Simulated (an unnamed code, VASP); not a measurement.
# Zr4F (F/Zr(0001)) in two plane-wave programs, part 2 of 2

One calculation is typed for both programs; each brings its own data sets. How far apart do they land? Of the first pair: The structure shown is the start of the unnamed-code relaxation below; VASP solves that cell, so the two are compared at the walk's first step.

VASP 6.6.1 and the unnamed code.

So far. Step 4 (Comparison): The forces differ by 6.3 meV/Å r.m.s., which is 1.1 % of the r.m.s. force of 0.596 eV/Å (both taken over all components). Where the cell holds vacuum, a pressure given here is an average over it and none of the material. Step 5 (unnamed code: relaxation, PBE): This is the run of step 2 again, met here at its other cell.

### Step 6. VASP: single point, PBE, relaxed atoms in a fixed cell, pair 2

Level of this step: PBE; plane waves and PAW (Zr_sv, F) (VASP).

The same cell, functional, mesh and smearing now go to VASP, with its own data sets.

File INCAR:

```
SYSTEM = Zr4F
PREC = Accurate
ENCUT = 520
EDIFF = 1E-06
NELM = 120
ISMEAR = -1
SIGMA = 0.1
LREAL = .FALSE.
ALGO = Normal
GGA = PE
NBANDS = 34
LASPH = .TRUE.
LORBIT = 11
LWAVE = .FALSE.
LCHARG = .FALSE.
ISIF = 2
LDIPOL = .TRUE.
IDIPOL = 3
DIPOL = 0.5 0.5 0.515
LVHAR = .TRUE.
GGA_COMPAT = .FALSE.
NELMDL = -8
KPAR = 4
```

File POSCAR:

```
Zr4F
1.0
    3.2300000000      0.0000000000      0.0000000000
    1.6150000000      2.7972620542      0.0000000000
    0.0000000000      0.0000000000     27.1787878942
Zr F
4 1
Direct
    0.6666666666      0.6666666666      0.3311405952
    1.0000000000      1.0000000000      0.4257987900
    0.6666666666      0.6666666666      0.5237859206
    1.0000000000      1.0000000000      0.6155681340
    0.3333333333      0.3333333333      0.6644474171
```

File KPOINTS:

```
Automatic mesh
0
Gamma
12 12 1
0 0 0
```

Potentials, in the order of the species: Zr_sv and F (PBE family, release 64).

Run with:

```
$ mpirun -np 4 vasp_std
```

Numbers of over 12 decimals in the logs are rounded to 6 here.

Log:

```text
[... set-up lines as in an earlier step ...]
 entering main loop
       N       E                     dE             d eps       ncg     rms          rms(c)
DAV:   1     0.582216662134E+03    0.58222E+03   -0.28526E+04  1524   0.142E+03
DAV:   2     0.152535459471E+02   -0.56696E+03   -0.55859E+03  1534   0.426E+02
DAV:   3    -0.363242413383E+02   -0.51578E+02   -0.50807E+02  1918   0.990E+01
DAV:   4    -0.425986716974E+02   -0.62744E+01   -0.62399E+01  2176   0.305E+01
[...]
DAV:  31    -0.394476137692E+02   -0.25620E-05   -0.33270E-07   832   0.137E-03    0.970E-04
DAV:  32    -0.394476165107E+02   -0.27414E-05   -0.28632E-07   816   0.136E-03    0.512E-04
DAV:  33    -0.394476171373E+02   -0.62658E-06   -0.86588E-08   778   0.866E-04
   1 F= -.39447617E+02 E0= -.39358632E+02  d E =-.177970E+00
```

Parts of OUTCAR (step 6):

```text
  Total       -0.7837703     -0.7837703     -1.2001407     -0.0000000      0.0000000      0.0000000
  in kB       -5.1136807     -5.1136807     -7.8302745     -0.0000000      0.0000000      0.0000000
  external PRESSURE =      -6.0192120 kB  Pullay stress =       0.0000000 kB

 POSITION                                       TOTAL-FORCE (eV/Angst)
 -----------------------------------------------------------------------------------
      3.23000      1.86484      9.00000        -0.000000     -0.000000      0.458005
      0.00000      0.00000     11.57269         0.000000     -0.000000     -0.462415
      3.23000      1.86484     14.23587        -0.000000     -0.000000      0.003292
      0.00000      0.00000     16.73040         0.000000      0.000000     -0.031249
      1.61500      0.93242     18.05888         0.000000      0.000000      0.032368
 -----------------------------------------------------------------------------------
    total drift:                                0.000002      0.000001     -0.000025

  FREE ENERGIE OF THE ION-ELECTRON SYSTEM (eV)
  ---------------------------------------------------
  free  energy   TOTEN  =       -39.4476171373 eV

  energy  without entropy=      -39.2696473727  energy(sigma->0) =      -39.35863225

[... 2 parts as in an earlier step ...]

[... 1 further part left out ...]
[key lines of the parts left out:]
E-fermi :   1.1899
```

### Step 7. Side by side

Both answers:

```csv
quantity,unnamed code,VASP,difference
"work function, lower of the two faces (eV)",4.08,4.11,-0.03
"work function, higher of the two faces (eV)",4.18,4.18,0.00
```

Forces (eV/Å; atoms numbered as in POSCAR):

```
atom       unnamed x, y, z          VASP x, y, z
 Zr1   0.000, 0.000, 0.460   0.000, 0.000, 0.458
 Zr2  0.000, 0.000, -0.460  0.000, 0.000, -0.462
 Zr3   0.000, 0.000, 0.002   0.000, 0.000, 0.003
 Zr4  0.000, 0.000, -0.009  0.000, 0.000, -0.031
  F5   0.000, 0.000, 0.008   0.000, 0.000, 0.032
```

The forces differ by 8.5 meV/Å r.m.s., which is 5.1 % of the r.m.s. force of 0.168 eV/Å (both taken over all components). Where the cell holds vacuum, a pressure given here is an average over it and none of the material.

### Step 8. The unnamed code: relaxation, PBE

This run makes the geometry at which the two programs are then compared. This pair takes another composition, Zr16F, with 17 atoms.

The structure compared here is the end of the unnamed-code relaxation.

File input.yaml:

```yaml
crystal:
  lattice:
    - [6.46, 0.0, 0.0]
    - [3.23, 5.5945241084, 0.0]
    - [0.0, 0.0, 27.1787878942]
  atoms:
    - { symbol: Zr, position: [0.3333333333, 0.3333333333, 0.3311405952] }
    - { symbol: Zr, position: [0.0, 0.0, 0.42579879] }
    - { symbol: Zr, position: [0.3333333333, 0.3333333333, 0.5241204666] }
    - { symbol: Zr, position: [0.0, 0.0, 0.6138836777] }
    - { symbol: Zr, position: [0.3333333333, 0.8333333333, 0.3311405952] }
    - { symbol: Zr, position: [0.0, 0.5, 0.42579879] }
    - { symbol: Zr, position: [0.3333333333, 0.8333333333, 0.5241204666] }
    - { symbol: Zr, position: [0.0, 0.5, 0.6138836777] }
    - { symbol: Zr, position: [0.8333333333, 0.3333333333, 0.3311405952] }
    - { symbol: Zr, position: [0.5, 0.0, 0.42579879] }
    - { symbol: Zr, position: [0.8333333333, 0.3333333333, 0.5241204666] }
    - { symbol: Zr, position: [0.5, 0.0, 0.6138836777] }
    - { symbol: Zr, position: [0.8333333333, 0.8333333333, 0.3311405952] }
    - { symbol: Zr, position: [0.5, 0.5, 0.42579879] }
    - { symbol: Zr, position: [0.8333333333, 0.8333333333, 0.5241204666] }
    - { symbol: Zr, position: [0.5, 0.5, 0.6138836777] }
    - { symbol: F, position: [0.1666666667, 0.1666666667, 0.6688594048] }
kpoints:
  mp_grid: { grid: [6, 6, 1] }
hamiltonian:
  xc: pbe
scf:
  occupations: { method: fermi_dirac, width: 0.1 }
  convergence: { dr2_threshold: 1.0e-08 }
efield:
  axis: 3
  dipole_correction: true
  ramp_position: 0.97
  ramp_width: 0.06
relax:
  f_tol: 0.02
  max_steps: 60
  constraints: [{ sites: [0, 1, 4, 5, 8, 9, 12, 13] }]
output:
  dos: { projected: true, e_range: [-8, 4] }
  write_potential: true
  write_density: true
  volumetric_format: npy
  elf: true
```

Run with:

```
$ dft run input.yaml --threads 4 --pin off --max-ram 16384MiB --backend cpu --events-out ev --progress --plain --runs-dir out
```

Log:

```text
[...]
Crystal: 17 atoms, lattice volume = 982.258 Å³
Basis set: ecut = 420 eV, 19195 PW (Γ), exchange–correlation on 90×90×384 points (8 copies of the dense FFT grid, shifted against one another)
Bands: 120, of which v1, the nominal top of the filled ones, is band 100 counted from 1 (99 counted from 0)
Symmetry: 6 space group operations
[...]
- { symbol: Zr, position: [0.329986, 0.840028, 0.524261] }
    - { symbol: Zr, position: [-0.00310603, 0.506212, 0.615742] }
[...]
- { symbol: Zr, position: [0.833333, 0.833333, 0.331141] }
    - { symbol: Zr, position: [0.500000, 0.5, 0.425799] }
    - { symbol: Zr, position: [0.833333, 0.833333, 0.523609] }
    - { symbol: Zr, position: [0.500000, 0.5, 0.610375] }
    - { symbol: F, position: [0.166667, 0.166667, 0.660942] }
[key lines of the parts left out:]
SCF converged after 9 iterations
Free energy (F): -67745.275605 eV
Fermi energy:    3.000253 eV
Dipole field:    D = 0.010455 V/Å  (p = 0.056754 e·Å, saw-weighted, corrected)
Work function:   Φ+ = 3.8906 eV   Φ− = 4.1748 eV
```

It took 2.9 min on 4 threads of Arm Neoverse V1, shared host; peak memory 2.8 GiB.

### Step 9. VASP: single point, PBE, relaxed atoms in a fixed cell, pair 3

The same cell, functional, mesh and smearing now go to VASP, with its own data sets.

Changes to INCAR since step 6:

```diff
@@ -1,2 +1,2 @@
-SYSTEM = Zr4F
+SYSTEM = Zr16F
 PREC = Accurate
@@ -10,3 +10,3 @@
 GGA = PE
-NBANDS = 34
+NBANDS = 123
 LASPH = .TRUE.
@@ -18,3 +18,3 @@
 IDIPOL = 3
-DIPOL = 0.5 0.5 0.515
+DIPOL = 0.5 0.5 0.485
 LVHAR = .TRUE.
```

File POSCAR:

```
Zr16F
1.0
    6.4600000000      0.0000000000      0.0000000000
    3.2300000000      5.5945241084      0.0000000000
    0.0000000000      0.0000000000     27.1787878942
Zr F
16 1
Direct
    0.3333333334      0.3333333334      0.3311405952
    0.0000000000      0.0000000000      0.4257987900
    0.3299858757      0.3299858757      0.5242609853
    0.9968939714      0.9968939714      0.6157417102
    0.3333333334      0.8333333334      0.3311405952
    0.0000000000      0.5000000000      0.4257987900
    0.3299858757      0.8400282486      0.5242609853
    0.9968939714      0.5062120572      0.6157417102
    0.8333333334      0.3333333334      0.3311405952
    0.5000000000      0.0000000000      0.4257987900
    0.8400282486      0.3299858757      0.5242609853
    0.5062120572      0.9968939714      0.6157417102
    0.8333333334      0.8333333334      0.3311405952
    0.5000000000      0.5000000000      0.4257987900
    0.8333333334      0.8333333334      0.5236094721
    0.5000000000      0.5000000000      0.6103754892
    0.1666666667      0.1666666667      0.6609419009
```

File KPOINTS:

```
Automatic mesh
0
Gamma
6 6 1
0 0 0
```

Run with:

```
$ mpirun -np 4 vasp_std
```

Log:

```text
[banner, memory and clock lines left out]
running    4 mpi-ranks, on    1 nodes
[...]
|                                                                             |
|               ----> ADVICE to this user running VASP <----                  |
|                                                                             |
|     You have a (more or less) 'large supercell' and for larger cells it     |
|     might be more efficient to use real-space projection operators.         |
|     Therefore, try LREAL= Auto in the INCAR file.                           |
|     Mind: For very accurate calculation, you might also keep the            |
|     reciprocal projection scheme (i.e. LREAL=.FALSE.).                      |
|                                                                             |

 LDA part: xc-table for (Slater+PW92), standard interpolation
 POSCAR, INCAR and KPOINTS ok, starting setup
[...]
entering main loop
       N       E                     dE             d eps       ncg     rms          rms(c)
DAV:   1     0.222203469100E+04    0.22220E+04   -0.10034E+05  2026   0.142E+03
DAV:   2     0.800376655230E+02   -0.21420E+04   -0.20957E+04  2007   0.441E+02
DAV:   3    -0.113864779596E+03   -0.19390E+03   -0.18824E+03  2588   0.966E+01
DAV:   4    -0.144411847776E+03   -0.30547E+02   -0.30194E+02  3076   0.353E+01
[...]
DAV:  39    -0.136505350894E+03   -0.46139E-05   -0.23880E-07  1188   0.883E-04    0.144E-03
DAV:  40    -0.136505352855E+03   -0.19611E-05   -0.20665E-07  1180   0.102E-03    0.224E-04
DAV:  41    -0.136505353163E+03   -0.30855E-06   -0.45592E-08  1020   0.613E-04
   1 F= -.13650535E+03 E0= -.13608443E+03  d E =-.841843E+00
```

From OUTCAR (step 9):

```text
  Total       -4.8824266     -4.8824266     -4.8050075      0.0000000      0.0000000      0.0000000
  in kB       -7.9638038     -7.9638038     -7.8375244      0.0000000      0.0000000      0.0000000
  external PRESSURE =      -7.9217106 kB  Pullay stress =       0.0000000 kB

 POSITION                                       TOTAL-FORCE (eV/Angst)
 -----------------------------------------------------------------------------------
      3.23000      1.86484      9.00000         0.028571      0.016495      0.469151
      0.00000      0.00000     11.57269         0.028557      0.016487     -0.457163
      3.19756      1.84611     14.24878         0.002730      0.001576      0.002508
      9.65990      5.57715     16.73511        -0.025898     -0.014952     -0.008652
      4.84500      4.66210      9.00000        -0.000000     -0.032991      0.469151
      1.61500      2.79726     11.57269        -0.000000     -0.032974     -0.457163
      4.84500      4.69956     14.24878        -0.000000     -0.003152      0.002508
      8.07500      2.83202     16.73511        -0.000000      0.029904     -0.008652
      6.46000      1.86484      9.00000        -0.028571      0.016495      0.469151
      3.23000      0.00000     11.57269        -0.028557      0.016487     -0.457163
      6.49244      1.84611     14.24878        -0.002730      0.001576      0.002508
      6.49010      5.57715     16.73511         0.025898     -0.014952     -0.008652
      8.07500      4.66210      9.00000        -0.000000     -0.000000      0.418646
      4.84500      2.79726     11.57269        -0.000000     -0.000000     -0.473708
[...]
-----------------------------------------------------------------------------------
    total drift:                                0.000003      0.000002      0.000144

  FREE ENERGIE OF THE ION-ELECTRON SYSTEM (eV)
  ---------------------------------------------------
  free  energy   TOTEN  =      -136.5053531632 eV

  energy  without entropy=     -135.6635104478  energy(sigma->0) =     -136.08443181

[... 3 further parts left out ...]
[key lines of the parts left out:]
E-fermi :   1.0680
```

### Step 10. Side by side

Compared:

| quantity | unnamed code | VASP | difference |
| --- | --- | --- | --- |
| work function, lower of the two faces (eV) | 3.89 | 3.89 | 0.00 |
| work function, higher of the two faces (eV) | 4.17 | 4.17 | 0.00 |

Forces on 10 of the 17 atoms, those with the largest forces and the largest differences (eV/Å; atoms numbered as in POSCAR):

```csv
atom,"unnamed code x, y, z","VASP x, y, z"
Zr1,"0.028, 0.016, 0.471","0.029, 0.016, 0.469"
Zr2,"0.029, 0.017, -0.455","0.029, 0.016, -0.457"
Zr4,"-0.005, -0.003, -0.001","-0.026, -0.015, -0.009"
Zr5,"0.000, -0.033, 0.471","0.000, -0.033, 0.469"
Zr6,"0.000, -0.033, -0.455","0.000, -0.033, -0.457"
Zr9,"-0.028, 0.016, 0.471","-0.029, 0.016, 0.469"
Zr10,"-0.029, 0.017, -0.455","-0.029, 0.016, -0.457"
Zr12,"0.005, -0.003, -0.001","0.026, -0.015, -0.009"
Zr14,"0.000, 0.000, -0.471","0.000, 0.000, -0.474"
F17,"0.000, 0.000, 0.003","0.000, 0.000, 0.033"
```

The forces differ by 7.6 meV/Å r.m.s., which is 4.2 % of the r.m.s. force of 0.182 eV/Å (both taken over all components). Where the cell holds vacuum, a pressure given here is an average over it and none of the material.

### Step 11. Results

```yaml
r_m_s_force_difference_single_point_pbe_start_cell_pair_1: 1.1 % of the r.m.s. force
r_m_s_force_difference_single_point_pbe_relaxed_atoms_in_a_fixed_cell_pair_2: 8.5 meV/Å
r_m_s_force_difference_single_point_pbe_relaxed_atoms_in_a_fixed_cell_pair_3: 7.6 meV/Å
```

In words: The r.m.s. force difference is 8.5 meV/Å (single point, PBE, relaxed atoms in a fixed cell, pair 2), within the 12 meV/Å picked in this series as the mark of a large difference. 1 further pair of this series is not shown here. How closely two codes agree says nothing of how well the functional describes the real material.

[Lines on the potential files, build, host, timing and source positions are cut from VASP's logs without a mark.]

[Logs are printed without paths, hosts, clocks, repeated set-up lines and the standing remarks that a program may print on its own settings, such as how far it seeks lower states.]

[Hosts, paths, dates, database ids (printed as entryN), source tags and the programs' standing remarks are cut or masked in the printed files.]

[VASP runs that did not converge can be left out without a line of their own.]
